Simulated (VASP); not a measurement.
Here is the system:

```
CELL_PARAMETERS angstrom
      0.00000     3.02520     3.02520
      3.02520     0.00000     3.02520
      3.02520     3.02520     0.00000
ATOMIC_POSITIONS crystal
  Sn 0.00000 0.00000 0.00000
  Se 0.50000 0.50000 0.50000
```

Computed with PBE GGA, VASP's PBE PAW potentials (set 64) (plane waves; VASP 6.6.1). Settings: PREC = Normal, EDIFF = 1E-5, 400 eV cut-off, 8×8×8 Γ-centred mesh, Gaussian smearing of 0.050 eV, potentials Sn Se.

Question: Predict the energy per atom (σ→0).

Answer: 
energy per atom (σ→0): -4.114 eV/atom

Only differences to runs with the same potentials and settings are physical.

The structure comes from a computed database's SnSe entry (Fm-3m); how it stands against other phases isn't given here. It was relaxed first.
